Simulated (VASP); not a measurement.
The input files of a VASP run:

### INCAR
```
SYSTEM = SrO
PREC = Accurate
ENCUT = 520
EDIFF = 1E-6
NELM = 100
ALGO = Normal
LREAL = .FALSE.
LASPH = .TRUE.
ISMEAR = 0
SIGMA = 0.05
GGA = PE
LMAXMIX = 4
LWAVE = .FALSE.
LCHARG = .FALSE.
ISIF = 2
```

File POSCAR:
```
SrO
1
    0.0000000000     2.6316000000     2.6316000000
    2.6316000000     0.0000000000     2.6316000000
    2.6316000000     2.6316000000     0.0000000000
Sr O
1 1
Cartesian
  0.0000000000   0.0000000000   0.0000000000
  0.5000000000   0.5000000000   0.5000000000
```

**KPOINTS**
```
Automatic mesh
0
Gamma
7 7 7
0 0 0
```

POTCAR, in this order: Sr_sv O (PBE.64 set). Program: vasp_std.

Task: Does this input run properly? What does VASP do?

Result: There is a fault: fractional coordinates stand under the word Cartesian. The run ends without an error. Against the sound run, the energy per atom (σ→0) increases by 57.006 eV/atom; the pressure goes up by 589.43 GPa; the band gap decreases by 3.38 eV.

standard output:
```
 POSCAR found type information on POSCAR SrO
 POSCAR found :  2 types and       2 ions
 Reading from existing POTCAR
 Reading from existing POTCAR
 LDA part: xc-table for (Slater+PW92), standard interpolation

 -----------------------------------------------------------------------------
|                                                                             |
|           W    W    AA    RRRRR   N    N  II  N    N   GGGG   !!!           |
|           W    W   A  A   R    R  NN   N  II  NN   N  G    G  !!!           |
|           W    W  A    A  R    R  N N  N  II  N N  N  G       !!!           |
|           W WW W  AAAAAA  RRRRR   N  N N  II  N  N N  G  GGG   !            |
|           WW  WW  A    A  R   R   N   NN  II  N   NN  G    G                |
|           W    W  A    A  R    R  N    N  II  N    N   GGGG   !!!           |
|                                                                             |
|     The distance between some ions is very small. Please check the          |
|     nearest-neighbor list in the OUTCAR file.                               |
|     I HOPE YOU KNOW WHAT YOU ARE DOING!                                     |
|                                                                             |
 -----------------------------------------------------------------------------

 POSCAR, INCAR and KPOINTS ok, starting setup
 WAVECAR not read
 entering main loop
       N       E                     dE             d eps       ncg     rms          rms(c)
DAV:   1     0.211041498029E+03    0.21104E+03   -0.96693E+03  1072   0.130E+03
DAV:   2     0.107543125833E+03   -0.10350E+03   -0.97334E+02  1304   0.311E+02
DAV:   3     0.101491132697E+03   -0.60520E+01   -0.59940E+01  1428   0.681E+01
DAV:   4     0.101346234588E+03   -0.14490E+00   -0.14485E+00  1220   0.110E+01
DAV:   5     0.101341388562E+03   -0.48460E-02   -0.48459E-02  1448   0.168E+00    0.562E+02
DAV:   6     0.103769927310E+03    0.24285E+01   -0.11669E+01  1176   0.426E+01    0.270E+02
DAV:   7     0.102210986253E+03   -0.15589E+01   -0.64305E+00  1648   0.224E+01    0.509E+01
DAV:   8     0.102002512717E+03   -0.20847E+00   -0.38777E-01  1184   0.857E+00    0.321E+01
DAV:   9     0.101967195421E+03   -0.35317E-01   -0.20828E-01  1156   0.617E+00    0.111E+01
DAV:  10     0.101965361422E+03   -0.18340E-02   -0.21007E-02  1212   0.190E+00    0.207E+00
DAV:  11     0.101965022980E+03   -0.33844E-03   -0.11125E-03  1184   0.309E-01    0.104E+00
DAV:  12     0.101964829600E+03   -0.19338E-03   -0.89648E-04  1080   0.382E-01    0.641E-01
DAV:  13     0.101964825560E+03   -0.40397E-05   -0.40706E-05  1204   0.825E-02    0.593E-02
DAV:  14     0.101964825566E+03    0.56752E-08   -0.13383E-06   828   0.139E-02
   1 F= 0.10196483E+03 E0= 0.10196556E+03  d E =-.147594E-02
```

### OUTCAR
```
------------------------ aborting loop because EDIFF is reached ----------------------------------------
  FORCE on cell =-STRESS in cart. coord.  units (eV):
  Direction    XX          YY          ZZ          XY          YZ          ZX
  --------------------------------------------------------------------------------------
  Total      133.5026431    133.5026431    133.5026431    132.7130875    132.7130875    132.7130875
  in kB     5868.2798616   5868.2798616   5868.2798616   5833.5739349   5833.5739349   5833.5739349
  external PRESSURE =    5868.2798616 kB  Pullay stress =       0.0000000 kB
  volume of cell :       36.45
      direct lattice vectors                 reciprocal lattice vectors
     0.000000000  2.631600000  2.631600000    -0.189998480  0.189998480  0.189998480
     2.631600000  0.000000000  2.631600000     0.189998480 -0.189998480  0.189998480
     2.631600000  2.631600000  0.000000000     0.189998480  0.189998480 -0.189998480
  FREE ENERGIE OF THE ION-ELECTRON SYSTEM (eV)
  ---------------------------------------------------
  free  energy   TOTEN  =       101.9648255661 eV

  energy  without entropy=      101.9663015055  energy(sigma->0) =      101.96556354
```
(Selected blocks of OUTCAR.)

To mend it, correct POSCAR.
### POSCAR
```
SrO
1
    0.0000000000     2.6316000000     2.6316000000
    2.6316000000     0.0000000000     2.6316000000
    2.6316000000     2.6316000000     0.0000000000
Sr O
1 1
Direct
  0.0000000000   0.0000000000   0.0000000000
  0.5000000000   0.5000000000   0.5000000000
```
The mended run (PBE GGA, plane waves, VASP's PBE PAW potentials (set 64)) converges, and its OSZICAR ends with
```
   1 F= -.12045912E+02 E0= -.12045912E+02  d E =-.164765E-16
```

The compound is SrO in the rock salt structure. The cell was not relaxed at this level, atoms are displaced from their ideal sites.
